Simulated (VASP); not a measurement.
OSZICAR of a VASP run on In31P33:

**OSZICAR**
```
...
RMM:   7    -0.257201565494E+03    0.77119E+00   -0.29341E+01   326   0.658E+00    0.608E+00
RMM:   8    -0.256679641408E+03    0.52192E+00   -0.38720E+00   326   0.328E+00    0.266E+00
RMM:   9    -0.256706505779E+03   -0.26864E-01   -0.34044E-01   331   0.125E+00    0.797E-01
RMM:  10    -0.256715474334E+03   -0.89686E-02   -0.84041E-02   365   0.540E-01    0.508E-01
RMM:  11    -0.256718147591E+03   -0.26733E-02   -0.13340E-02   345   0.211E-01    0.198E-01
RMM:  12    -0.256719586382E+03   -0.14388E-02   -0.51579E-03   328   0.129E-01    0.141E-01
RMM:  13    -0.256719646345E+03   -0.59963E-04   -0.11173E-03   354   0.596E-02    0.700E-02
RMM:  14    -0.256719686939E+03   -0.40594E-04   -0.37486E-04   333   0.361E-02    0.297E-02
RMM:  15    -0.256719699421E+03   -0.12482E-04   -0.12150E-04   319   0.170E-02    0.140E-02
RMM:  16    -0.256719699791E+03   -0.36964E-06   -0.13466E-05   201   0.650E-03
   1 F= -.25671970E+03 E0= -.25671970E+03  d E =-.256720E+03
       N       E                     dE             d eps       ncg     rms          rms(c)
DAV:   1    -0.256829612121E+03   -0.10991E+00   -0.39801E+00   364   0.315E+00    0.117E+00
RMM:   2    -0.256856207539E+03   -0.26595E-01   -0.30117E-01   326   0.101E+00    0.311E-01
RMM:   3    -0.256861239971E+03   -0.50324E-02   -0.55142E-02   335   0.474E-01    0.183E-01
RMM:   4    -0.256861558150E+03   -0.31818E-03   -0.10669E-02   364   0.209E-01    0.147E-01
RMM:   5    -0.256861483424E+03    0.74726E-04   -0.15138E-03   334   0.827E-02    0.444E-02
RMM:   6    -0.256861528855E+03   -0.45431E-04   -0.50166E-04   349   0.433E-02    0.166E-02
RMM:   7    -0.256861536074E+03   -0.72187E-05   -0.13514E-04   303   0.199E-02    0.104E-02
RMM:   8    -0.256861535567E+03    0.50710E-06   -0.25112E-05   215   0.960E-03
   2 F= -.25686154E+03 E0= -.25686154E+03  d E =-.141836E+00
       N       E                     dE             d eps       ncg     rms          rms(c)
DAV:   1    -0.256881261864E+03   -0.19726E-01   -0.47372E+00   364   0.344E+00    0.129E+00
RMM:   2    -0.256911933120E+03   -0.30671E-01   -0.34707E-01   326   0.110E+00    0.333E-01
RMM:   3    -0.256917574351E+03   -0.56412E-02   -0.62124E-02   331   0.516E-01    0.197E-01
RMM:   4    -0.256917889645E+03   -0.31529E-03   -0.11542E-02   361   0.230E-01    0.154E-01
RMM:   5    -0.256917820373E+03    0.69272E-04   -0.18509E-03   330   0.942E-02    0.426E-02
RMM:   6    -0.256917882493E+03   -0.62120E-04   -0.63013E-04   354   0.492E-02    0.205E-02
RMM:   7    -0.256917891075E+03   -0.85823E-05   -0.14754E-04   314   0.216E-02    0.113E-02
RMM:   8    -0.256917891582E+03   -0.50682E-06   -0.25887E-05   220   0.997E-03
   3 F= -.25691789E+03 E0= -.25691789E+03  d E =-.198192E+00
       N       E                     dE             d eps       ncg     rms          rms(c)
DAV:   1    -0.256959814076E+03   -0.41923E-01   -0.17804E+00   332   0.212E+00    0.748E-01
RMM:   2    -0.256970536495E+03   -0.10722E-01   -0.12622E-01   326   0.677E-01    0.216E-01
RMM:   3    -0.256972902001E+03   -0.23655E-02   -0.25770E-02   349   0.316E-01    0.139E-01
RMM:   4    -0.256972815292E+03    0.86708E-04   -0.33022E-03   334   0.128E-01    0.714E-02
RMM:   5    -0.256972809057E+03    0.62353E-05   -0.80964E-04   329   0.611E-02    0.245E-02
RMM:   6    -0.256972824729E+03   -0.15672E-04   -0.26888E-04   347   0.310E-02    0.173E-02
RMM:   7    -0.256972828535E+03   -0.38059E-05   -0.37176E-05   221   0.119E-02
   4 F= -.25697283E+03 E0= -.25697283E+03  d E =-.549370E-01
       N       E                     dE             d eps       ncg     rms          rms(c)
DAV:   1    -0.256973504573E+03   -0.67984E-03   -0.58848E+00   337   0.384E+00    0.144E+00
RMM:   2    -0.257009475810E+03   -0.35971E-01   -0.42379E-01   326   0.123E+00    0.411E-01
RMM:   3    -0.257017228954E+03   -0.77531E-02   -0.85512E-02   347   0.573E-01    0.252E-01
RMM:   4    -0.257017061961E+03    0.16699E-03   -0.11639E-02   335   0.236E-01    0.141E-01
RMM:   5    -0.257017020503E+03    0.41458E-04   -0.27323E-03   330   0.111E-01    0.469E-02
RMM:   6    -0.257017076661E+03   -0.56158E-04   -0.90064E-04   373   0.565E-02    0.316E-02
RMM:   7    -0.257017090333E+03   -0.13672E-04   -0.12299E-04   297   0.208E-02    0.161E-02
RMM:   8    -0.257017091836E+03   -0.15034E-05   -0.29105E-05   218   0.936E-03
   5 F= -.25701709E+03 E0= -.25701709E+03  d E =-.992003E-01
       N       E                     dE             d eps       ncg     rms          rms(c)
DAV:   1    -0.257017124880E+03   -0.34547E-04   -0.60496E-02   372   0.386E-01    0.139E-01
RMM:   2    -0.257017495778E+03   -0.37090E-03   -0.43805E-03   326   0.125E-01    0.413E-02
RMM:   3    -0.257017569422E+03   -0.73644E-04   -0.86461E-04   345   0.583E-02    0.263E-02
RMM:   4    -0.257017568963E+03    0.45861E-06   -0.13423E-04   295   0.243E-02    0.158E-02
RMM:   5    -0.257017567630E+03    0.13336E-05   -0.27573E-05   224   0.109E-02
   6 F= -.25701757E+03 E0= -.25701757E+03  d E =-.996760E-01
       N       E                     dE             d eps       ncg     rms          rms(c)
DAV:   1    -0.257027167466E+03   -0.95985E-02   -0.11618E+00   326   0.184E+00    0.658E-01
RMM:   2    -0.257034507650E+03   -0.73402E-02   -0.89052E-02   326   0.604E-01    0.169E-01
RMM:   3    -0.257036042358E+03   -0.15347E-02   -0.17682E-02   341   0.284E-01    0.130E-01
RMM:   4    -0.257035938531E+03    0.10383E-03   -0.25811E-03   333   0.120E-01    0.622E-02
RMM:   5    -0.257035953118E+03   -0.14587E-04   -0.58534E-04   339   0.561E-02    0.344E-02
RMM:   6    -0.257035966289E+03   -0.13171E-04   -0.18167E-04   345   0.271E-02    0.127E-02
RMM:   7    -0.257035968469E+03   -0.21809E-05   -0.32904E-05   223   0.113E-02
   7 F= -.25703597E+03 E0= -.25703597E+03  d E =-.184008E-01
       N       E                     dE             d eps       ncg     rms          rms(c)
DAV:   1    -0.257036271128E+03   -0.30484E-03   -0.11585E-01   364   0.581E-01    0.208E-01
RMM:   2    -0.257037006989E+03   -0.73586E-03   -0.88937E-03   326   0.191E-01    0.528E-02
RMM:   3    -0.257037155555E+03   -0.14857E-03   -0.17426E-03   340   0.897E-02    0.410E-02
RMM:   4    -0.257037146075E+03    0.94793E-05   -0.26204E-04   334   0.383E-02    0.205E-02
RMM:   5    -0.257037146984E+03   -0.90869E-06   -0.59110E-05   292   0.178E-02
   8 F= -.25703715E+03 E0= -.25703715E+03  d E =-.195794E-01
       N       E                     dE             d eps       ncg     rms          rms(c)
DAV:   1    -0.257040178114E+03   -0.30320E-02   -0.18341E-01   326   0.752E-01    0.264E-01
RMM:   2    -0.257041160768E+03   -0.98265E-03   -0.13553E-02   326   0.241E-01    0.631E-02
RMM:   3    -0.257041422763E+03   -0.26199E-03   -0.30439E-03   354   0.115E-01    0.609E-02
RMM:   4    -0.257041396798E+03    0.25965E-04   -0.35122E-04   329   0.460E-02    0.307E-02
RMM:   5    -0.257041399424E+03   -0.26262E-05   -0.17194E-04   328   0.261E-02    0.103E-02
RMM:   6    -0.257041397423E+03    0.20011E-05   -0.31383E-05   217   0.124E-02
   9 F= -.25704140E+03 E0= -.25704140E+03  d E =-.425044E-02
       N       E                     dE             d eps       ncg     rms          rms(c)
DAV:   1    -0.257041479734E+03   -0.80309E-04   -0.74070E-02   348   0.478E-01    0.169E-01
RMM:   2    -0.257041894402E+03   -0.41467E-03   -0.55822E-03   326   0.154E-01    0.398E-02
RMM:   3    -0.257042002448E+03   -0.10805E-03   -0.12404E-03   355   0.732E-02    0.398E-02
RMM:   4    -0.257041992092E+03    0.10355E-04   -0.14249E-04   329   0.293E-02    0.206E-02
RMM:   5    -0.257041992987E+03   -0.89489E-06   -0.74550E-05   317   0.169E-02
  10 F= -.25704199E+03 E0= -.25704199E+03  d E =-.484600E-02
       N       E                     dE             d eps       ncg     rms          rms(c)
DAV:   1    -0.257043159291E+03   -0.11672E-02   -0.19374E-01   326   0.759E-01    0.246E-01
RMM:   2    -0.257044219422E+03   -0.10601E-02   -0.13047E-02   326   0.237E-01    0.571E-02
RMM:   3    -0.257044491850E+03   -0.27243E-03   -0.28538E-03   348   0.113E-01    0.596E-02
RMM:   4    -0.257044486912E+03    0.49386E-05   -0.35297E-04   335   0.466E-02    0.429E-02
RMM:   5    -0.257044480178E+03    0.67341E-05   -0.24872E-04   326   0.283E-02    0.118E-02
RMM:   6    -0.257044477840E+03    0.23378E-05   -0.31931E-05   220   0.132E-02
  11 F= -.25704448E+03 E0= -.25704448E+03  d E =-.248485E-02
       N       E                     dE             d eps       ncg     rms          rms(c)
DAV:   1    -0.257044600910E+03   -0.12073E-03   -0.44783E-02   364   0.365E-01    0.121E-01
RMM:   2    -0.257044855923E+03   -0.25501E-03   -0.31441E-03   326   0.116E-01    0.282E-02
RMM:   3    -0.257044924602E+03   -0.68680E-04   -0.70739E-04   353   0.555E-02    0.304E-02
RMM:   4    -0.257044923626E+03    0.97688E-06   -0.83409E-05   306   0.223E-02
  12 F= -.25704492E+03 E0= -.25704492E+03  d E =-.293064E-02
       N       E                     dE             d eps       ncg     rms          rms(c)
DAV:   1    -0.257045263247E+03   -0.33864E-03   -0.13344E-01   326   0.639E-01    0.226E-01
RMM:   2    -0.257046053763E+03   -0.79052E-03   -0.96459E-03   326   0.204E-01    0.512E-02
RMM:   3    -0.257046237504E+03   -0.18374E-03   -0.19757E-03   343   0.970E-02    0.466E-02
RMM:   4    -0.257046232717E+03    0.47870E-05   -0.26566E-04   330   0.412E-02    0.274E-02
RMM:   5    -0.257046232952E+03   -0.23445E-06   -0.10892E-04   325   0.219E-02    0.704E-03
RMM:   6    -0.257046232457E+03    0.49416E-06   -0.20833E-05   201   0.105E-02
  13 F= -.25704623E+03 E0= -.25704623E+03  d E =-.130883E-02
```

Problem. Which electronic solver shows in the log?

Solution. Both blocked Davidson (DAV) and RMM-DIIS (RMM) show: from the second ionic step on, each opens with one Davidson step and goes on with RMM-DIIS. The INCAR had ALGO = Fast.

Problem. Can the final energy be trusted as converged?

Solution. The run converged. It stopped with EDIFF = 1E-5, NELM = 100, NSW = 60 and EDIFFG = -0.03 after 13 ionic steps (PBE GGA, plane waves, VASP's PBE PAW potentials (set 64)). The cell is charged, with a uniform compensating background. The supercell is sampled at Γ alone, which is coarse: total energies, pressure and levels can be off, energies of defects by several tenths of an eV.

The cell is a supercell with a defect, built from InP (zinc blende): P_In, charge -2. This antisite is a donor, so the two added electrons go into a state like the conduction-band edge and not into a level bound to the defect: the energy is not that of a true -2 state of the defect. The run is not spin-polarised, so no state with unpaired spins was tried.
